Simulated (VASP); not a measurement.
An input for the unnamed code (written as the equivalent of a VASP run, and not itself run):

Unnamed-code input:
```yaml
crystal:
  lattice:
    - [0.0000000, 3.1334459, 3.1334459]
    - [3.1334459, 0.0000000, 3.1334459]
    - [3.1334459, 3.1334459, 0.0000000]
  atoms:
    - { symbol: Sn, position: [0.0000000, 0.0000000, 0.0000000] }
    - { symbol: Sn, position: [0.2500000, 0.2500000, 0.2500000] }
kpoints:
  mp_grid: { grid: [10, 10, 10] }
hamiltonian:
  xc: pbe
  pseudopotentials: { kind: paw }
scf:
  occupations: { method: methfessel_paxton, width: 0.1 }
  max_iter: 100
relax:
  max_steps: 40
  f_tol: 0.02
  cell: { p_target: 10 }
output: { forces: true, stress: true, eigenvalues: true }
```

**Question.** Write the VASP files for the same calculation (PBE).

**Answer.** Several could match; the one computed here: 
### POSCAR
```
Sn
1
    0.0000000000     3.1334458671     3.1334458671
    3.1334458671     0.0000000000     3.1334458671
    3.1334458671     3.1334458671     0.0000000000
Sn
2
Direct
  0.0000000000   0.0000000000   0.0000000000
  0.2500000000   0.2500000000   0.2500000000
```

**INCAR**
```
# general
SYSTEM   =  Sn
PREC     =  Accurate
ENCUT    =  500   # plane-wave cut-off (eV)
LREAL    =  F   # projection in real space or not
LASPH    =  T   # aspherical one-centre terms

# electronic loop
EDIFF    =  1E-6   # SCF stop (eV)
NELM     =  100
ALGO     =  Normal
LMAXMIX  =  4   # l cut-off of mixed one-centre charges

# smearing
ISMEAR   =  1
SIGMA    =  0.1   # width (eV)

# functional
GGA      =  PE

# ions
IBRION   =  2   # conjugate gradients
NSW      =  40   # most ionic steps
ISIF     =  3   # ions, shape and volume
EDIFFG   =  -0.02   # ionic stop
PSTRESS  =  100   # kbar

# output
LWAVE    =  F
LCHARG   =  F
```

KPOINTS:
```
kpoints
0
G
 10 10 10
```

POTCAR, in this order: Sn_d (PBE.64 set). Program: vasp_std.

What does not carry over: each code has its own PAW files, so the cut-off isn't converted (ENCUT is set for VASP's; basis.ecutwfc is left out, and the unnamed code then takes the one that its files recommend); the unnamed code stops its SCF on the density residual and VASP on the energy change (EDIFF).

The compound is Sn in the diamond structure, grey tin, stable below 13 °C at ambient pressure. It was relaxed first under an external pressure of 10 GPa, where real tin takes denser phases, so the squeezed cell is hypothetical.
